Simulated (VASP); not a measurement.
Here is a VASP 6.6.1 calculation.

Contents of INCAR:

```
SYSTEM = Ga20As20H3N
PREC = Accurate ; ENCUT = 400
EDIFF = 1E-7 ; ISMEAR = 0
SIGMA = 0.03 ; LREAL = Auto
LASPH = .TRUE. ; NELM = 60
ALGO = Fast ; ISIF = 2
LWAVE = .FALSE. ; LCHARG = .FALSE.
GGA = MK ; LUSE_VDW = .TRUE.
AGGAC = 0.0 ; PARAM1 = 0.1234
PARAM2 = 1.0 ; NBANDS = 212
ISYM = 0
```

File KPOINTS:

```
regular mesh
0
G
  3 2 1
  0 0 0
```

File POSCAR:

```
Ga20As20H3N
1.0
    7.9945492681      0.0000000000      0.0000000000
    0.0000000000     11.3060000000      0.0000000000
    0.0000000000      0.0000000000     23.4945492681
Ga As N H
20 20 1 3
Direct
    0.0000000000      0.0000000000      0.1064000000
    0.7496000000      0.2236000000      0.1988000000
    0.2508000000      0.2225000000      0.1992000000
    0.5000000000      0.0000000000      0.1064000000
    0.5004000000      0.9716000000      0.2745000000
    0.2554000000      0.2204000000      0.3718000000
    0.7437000000      0.2175000000      0.3701000000
    0.0001000000      0.9717000000      0.2747000000
    0.9995000000      0.0062000000      0.4304000000
    0.5012000000      0.0071000000      0.4312000000
    0.0000000000      0.5000000000      0.1064000000
    0.7502000000      0.7228000000      0.1993000000
    0.2496000000      0.7229000000      0.1986000000
    0.5000000000      0.5000000000      0.1064000000
    0.5009000000      0.4693000000      0.2761000000
    0.2510000000      0.7244000000      0.3660000000
    0.7495000000      0.7132000000      0.3723000000
    0.9991000000      0.4708000000      0.2750000000
    0.9791000000      0.4996000000      0.4317000000
    0.5261000000      0.4677000000      0.4545000000
    0.0006000000      0.3489000000      0.1872000000
    0.4997000000      0.3497000000      0.1873000000
    0.7500000000      0.1250000000      0.1064000000
    0.2500000000      0.1250000000      0.1064000000
    0.5011000000      0.3505000000      0.3643000000
    0.9977000000      0.3418000000      0.3617000000
    0.2503000000      0.0977000000      0.2837000000
    0.7499000000      0.0969000000      0.2824000000
    0.7511000000      0.1111000000      0.4631000000
    0.2497000000      0.1093000000      0.4633000000
    0.9999000000      0.8492000000      0.1870000000
    0.4999000000      0.8488000000      0.1870000000
    0.7500000000      0.6250000000      0.1064000000
    0.2500000000      0.6250000000      0.1064000000
    0.5044000000      0.8454000000      0.3621000000
    0.9965000000      0.8443000000      0.3617000000
    0.2506000000      0.5956000000      0.2818000000
    0.7495000000      0.5963000000      0.2832000000
    0.7503000000      0.6151000000      0.4667000000
    0.2562000000      0.5855000000      0.4471000000
    0.4974000000      0.3748000000      0.5201000000
    0.4123000000      0.3079000000      0.5148000000
    0.6063000000      0.3359000000      0.5332000000
    0.2303000000      0.6662000000      0.4983000000
```

Potentials or basis: VASP PAW PBE potentials, release 64 (Ga_d, As, N, H).

Launch:

```sh
$ cat potpaw_PBE.64/Ga_d/POTCAR potpaw_PBE.64/As/POTCAR potpaw_PBE.64/N/POTCAR potpaw_PBE.64/H/POTCAR > POTCAR
$ mpirun -np 8 vasp_std > vasp.out
```

Problem. What does it give for the band gap on the k mesh?

Solution. 0.24 eV, direct.

Problem. Estimate the largest force.

Solution. 1.432 eV/Å.

Forces in eV/Å, atoms in the order of the input:
```
Ga  -0.005  0.378  1.203
Ga  -0.004  0.003  0.000
Ga   0.001 -0.002 -0.005
Ga   0.004  0.382  1.204
Ga  -0.003  0.004  0.001
Ga   0.001 -0.010  0.009
Ga   0.001 -0.009  0.027
Ga   0.003  0.002  0.012
Ga   0.004 -0.004  0.033
Ga  -0.006  0.001  0.045
Ga   0.009  0.376  1.214
Ga  -0.002 -0.002 -0.019
Ga   0.001  0.000 -0.010
Ga  -0.007  0.365  1.228
Ga  -0.001 -0.008 -0.003
Ga   0.001 -0.001  0.035
Ga   0.006 -0.011  0.027
Ga   0.001  0.003  0.004
Ga  -0.003 -0.002  0.052
Ga  -0.002  0.001  0.072
As  -0.001 -0.013 -0.037
As   0.003 -0.012 -0.022
As  -0.001 -0.367 -1.323
As   0.004 -0.353 -1.289
As  -0.005  0.006  0.008
As  -0.005 -0.016  0.010
As  -0.001 -0.006  0.014
As   0.003 -0.006 -0.005
As   0.010  0.013  0.057
As  -0.013  0.006  0.059
As  -0.001 -0.016 -0.027
As   0.000 -0.013 -0.032
As   0.005 -0.342 -1.264
As  -0.005 -0.369 -1.384
As   0.004 -0.013 -0.001
As  -0.009 -0.011 -0.004
As   0.000 -0.006  0.004
As  -0.002  0.000  0.011
As  -0.013  0.016  0.068
As   0.038 -0.125 -0.116
N   -0.023  0.187 -0.111
H   -0.132 -0.094  0.005
H    0.166 -0.051  0.087
H   -0.022  0.120  0.164
```

Caveat: the PAW data sets were made with another functional, which shifts forces and pressure a little.

The optB86b-vdW single point behind this (44 atoms in its input) took 13 min of wall time on 8 MPI ranks of Intel Xeon Platinum 8488C (Sapphire Rapids). The host was shared, so the time is rough.
